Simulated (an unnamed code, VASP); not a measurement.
# CdHgBr3 in VASP and in the unnamed code

The input INCAR:

```
  PREC = Accurate
  ENCUT = 600
  EDIFF = 1E-6
  ISMEAR = 0
  SIGMA = 0.1
  LREAL = False
  LASPH = True
  NELM = 100
  ALGO = Normal
  ISIF = 3
  LWAVE = False
  LCHARG = False
  GGA = PE
  IBRION = 2
  NSW = 100
  EDIFFG = -0.01
```

KPOINTS

```
Automatic mesh
0
Gamma
  8 8 8
```

File POSCAR:

```
CdHgBr3
1.0
    5.5354756939      0.0000000000      0.0000000000
    0.0000000000      5.5354756939      0.0000000000
    0.0000000000      0.0000000000      5.5354756939
Cd Hg Br
1 1 3
Direct
    0.5000000000      0.5000000000      0.5000000000
    0.0000000000      0.0000000000      0.0000000000
    0.5000000000      0.0000000000      0.0000000000
    0.0000000000      0.0000000000      0.5000000000
    0.0000000000      0.5000000000      0.0000000000
```

Input for the unnamed code:

```yaml
crystal:
  lattice:
    - [5.5354756939, 0.0, 0.0]
    - [0.0, 5.5354756939, 0.0]
    - [0.0, 0.0, 5.5354756939]
  atoms:
    - { symbol: Cd, position: [0.5, 0.5, 0.5] }
    - { symbol: Hg, position: [0.0, 0.0, 0.0] }
    - { symbol: Br, position: [0.5, 0.0, 0.0] }
    - { symbol: Br, position: [0.0, 0.0, 0.5] }
    - { symbol: Br, position: [0.0, 0.5, 0.0] }
basis:
  ecutwfc: 420
kpoints:
  mp_grid: { grid: [8, 8, 8] }
hamiltonian:
  xc: pbe
scf:
  occupations: { method: gaussian, width: 0.1 }
output:
  forces: true
  stress: true
  eigenvalues: true
  write_density: true
  write_potential: true
  elf: true
  volumetric_format: npy
relax:
  adjacent_minimum: "off"
  f_tol: 0.01
  max_steps: 80
  cell: { stress_tol: 0.05 }
```

Change from the starting cell: species swapped into the PrAlO3 type (Pm-3m, No. 221).

Alike in both runs: task relaxation of cell and atoms; functional PBE; k mesh 8 × 8 × 8; occupations gaussian, width 0.1 eV; no spin polarisation.

```csv
,VASP,unnamed code
version,VASP 6.6.1,unnamed code
potentials or method,"VASP PAW PBE potentials, release 64 (Cd, Hg, Br)","scalar-relativistic, plane waves, PAW"
plane-wave cutoff (eV),600,420
valence electrons in the cell,45,61
```

```tsv
	VASP	unnamed code	unnamed code less VASP
gap on the k mesh at the Fermi level, each at its own relaxed structure (eV)	none	none	-
relaxed volume (Å³/atom)	34.33	34.11	-0.213
relaxed cell length with the largest relative difference (Å)	5.557	5.546	-0.0115
```

A gap of «none» marks a metal or a gap that the smearing closes. The two sets of potentials don't hold the same shells in valence.

Caveats: an odd number of electrons without spin polarisation forces a metal; a magnetic or distorted state may lie lower. Spin-orbit coupling is left out, which matters for the levels of Hg.

Time and hardware:

|  | VASP | unnamed code |
| --- | --- | --- |
| wall time | not given | 60 s |
| run on | 1 core | 1 thread |
| processor | Intel Xeon 6975P-C (Granite Rapids) | Arm Neoverse V2 |
| launch command | `mpirun -np 1 vasp_std > vasp.out` | `dft run input.yaml --threads 1 --pin off --max-ram 2048MiB --backend cpu --events-out ev --progress --plain --runs-dir out` |

Each run was timed once on a shared host, so it is rough. The unnamed code's time covers its whole relaxation, of 4 steps. The unnamed code was a development build.
